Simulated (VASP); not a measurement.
Level of theory: PBEsol GGA, VASP's PBE PAW potentials (set 64) (plane waves; VASP 6.6.1).

Input for VASP

**INCAR**
```
# general
SYSTEM   =  SnS2
PREC     =  Normal
ENCUT    =  400   # plane-wave cut-off (eV)
LREAL    =  .False.   # projection in real space or not
LASPH    =  .True.

# electronic loop
EDIFF    =  1E-5   # SCF stop (eV)
NELM     =  100
NELMIN   =  4
ALGO     =  Fast
LMAXMIX  =  4

# smearing
ISMEAR   =  0
SIGMA    =  0.05

# functional
GGA      =  PS

# ions
IBRION   =  2   # conjugate gradients
NSW      =  20   # most ionic steps
ISIF     =  2   # forces and stress, cell fixed
EDIFFG   =  -0.03

# output
LWAVE    =  .False.
LCHARG   =  .False.
```

File KPOINTS:
```
Automatic mesh
0
Gamma
9 9 5
0 0 0
```

POSCAR:
```
SnS2
1
    3.6545515661    -0.0000000000     0.0000000000
   -1.8272757831     3.1649347729    -0.0000000000
   -0.0000000000     0.0000000000     6.0148595944
Sn S
1 2
Direct
  0.0000000000   0.0000000000   0.0000000000
  0.3333330000   0.6666670000   0.2500000000
  0.6666670000   0.3333330000   0.7500000000
```

POTCAR, in this order: Sn_d S (PBE.64 set). Program: vasp_std.

The resulting files:

File OSZICAR:
```
       N       E                     dE             d eps       ncg     rms          rms(c)
DAV:   1     0.178348776160E+03    0.17835E+03   -0.10956E+04  1734   0.151E+03
DAV:   2     0.357080807764E+01   -0.17478E+03   -0.17105E+03  1899   0.357E+02
DAV:   3    -0.141860052762E+02   -0.17757E+02   -0.17462E+02  2190   0.114E+02
DAV:   4    -0.146902620139E+02   -0.50426E+00   -0.50379E+00  2188   0.206E+01
DAV:   5    -0.147051266126E+02   -0.14865E-01   -0.14863E-01  2620   0.331E+00    0.828E+00
RMM:   6    -0.142908719121E+02    0.41425E+00   -0.65975E-01  1897   0.680E+00    0.544E+00
RMM:   7    -0.142703812075E+02    0.20491E-01   -0.42523E-01  1811   0.351E+00    0.183E+00
RMM:   8    -0.142609975940E+02    0.93836E-02   -0.52598E-02  1930   0.252E+00    0.189E-01
RMM:   9    -0.142612207320E+02   -0.22314E-03   -0.95260E-03  2192   0.897E-01    0.119E-01
RMM:  10    -0.142613155129E+02   -0.94781E-04   -0.21262E-03  2147   0.412E-01    0.906E-02
RMM:  11    -0.142613227654E+02   -0.72525E-05   -0.65221E-04  1925   0.195E-01    0.359E-02
RMM:  12    -0.142613054435E+02    0.17322E-04   -0.12259E-04  1936   0.125E-01    0.234E-02
RMM:  13    -0.142613078085E+02   -0.23650E-05   -0.49740E-05  1638   0.592E-02
   1 F= -.14261308E+02 E0= -.14261308E+02  d E =-.142613E+02
       N       E                     dE             d eps       ncg     rms          rms(c)
DAV:   1    -0.142673328816E+02   -0.60274E-02   -0.57741E-01  2002   0.343E+00    0.301E-01
RMM:   2    -0.142689391139E+02   -0.16062E-02   -0.19494E-02  1872   0.880E-01    0.884E-02
RMM:   3    -0.142693128418E+02   -0.37373E-03   -0.40810E-03  1930   0.419E-01    0.651E-02
RMM:   4    -0.142693365785E+02   -0.23737E-04   -0.61172E-04  1946   0.173E-01    0.393E-02
RMM:   5    -0.142693383867E+02   -0.18081E-05   -0.14827E-04  1675   0.769E-02    0.243E-02
RMM:   6    -0.142693344189E+02    0.39677E-05   -0.35626E-05  1501   0.432E-02
   2 F= -.14269334E+02 E0= -.14269334E+02  d E =-.802661E-02
       N       E                     dE             d eps       ncg     rms          rms(c)
DAV:   1    -0.142697769425E+02   -0.43856E-03   -0.50103E-01  1760   0.321E+00    0.316E-01
RMM:   2    -0.142713710115E+02   -0.15941E-02   -0.19216E-02  1884   0.900E-01    0.909E-02
RMM:   3    -0.142717877356E+02   -0.41672E-03   -0.44353E-03  1929   0.439E-01    0.844E-02
RMM:   4    -0.142718107034E+02   -0.22968E-04   -0.61870E-04  1934   0.174E-01    0.536E-02
RMM:   5    -0.142718020411E+02    0.86623E-05   -0.21192E-04  1650   0.840E-02    0.341E-02
RMM:   6    -0.142717953970E+02    0.66441E-05   -0.32537E-05  1544   0.472E-02
   3 F= -.14271795E+02 E0= -.14271795E+02  d E =-.104876E-01
```

OUTCAR:
```
------------------------ aborting loop because EDIFF is reached ----------------------------------------
  FORCE on cell =-STRESS in cart. coord.  units (eV):
  Direction    XX          YY          ZZ          XY          YZ          ZX
  --------------------------------------------------------------------------------------
  Total       -0.0510138     -0.0510138      0.0113727      0.0000000      0.0000000     -0.0000000
  in kB       -1.1748260     -1.1748262      0.2619097      0.0000000      0.0000000     -0.0000000
  external PRESSURE =      -0.6959142 kB  Pullay stress =       0.0000000 kB
  volume of cell :       69.57
      direct lattice vectors                 reciprocal lattice vectors
     3.654551566  0.000000000  0.000000000     0.273631383  0.157981139  0.000000000
    -1.827275783  3.164934773  0.000000000     0.000000000  0.315962278  0.000000000
     0.000000000  0.000000000  6.014859594     0.000000000  0.000000000  0.166254920
  FREE ENERGIE OF THE ION-ELECTRON SYSTEM (eV)
  ---------------------------------------------------
  free  energy   TOTEN  =       -14.2717953970 eV

  energy  without entropy=      -14.2717953970  energy(sigma->0) =      -14.27179540

 reached required accuracy - stopping structural energy minimisation
```
(Selected blocks of OUTCAR.)

CONTCAR:
```
SnS2
   1.00000000000000
     3.6545515660999999    0.0000000000000000    0.0000000000000000
    -1.8272757830999999    3.1649347729000001    0.0000000000000000
     0.0000000000000000    0.0000000000000000    6.0148595943999998
  Sn              S
     1     2
Direct
     0.0000000000000000    0.0000000000000000    0.0000000000000000
     0.3333330000000032    0.6666669999999968    0.2448176815520048
     0.6666669999999968    0.3333330000000032    0.7551823184479952
```

Without a dispersion term in the relaxation, distances and binding between the weakly bound layers, chains or molecules are unreliable, and so is what depends on them.

The compound is SnS2 in the 1T layered structure. This run relaxes the ions in a fixed cell. Symmetry was kept, so distortions that lower it aren't found.
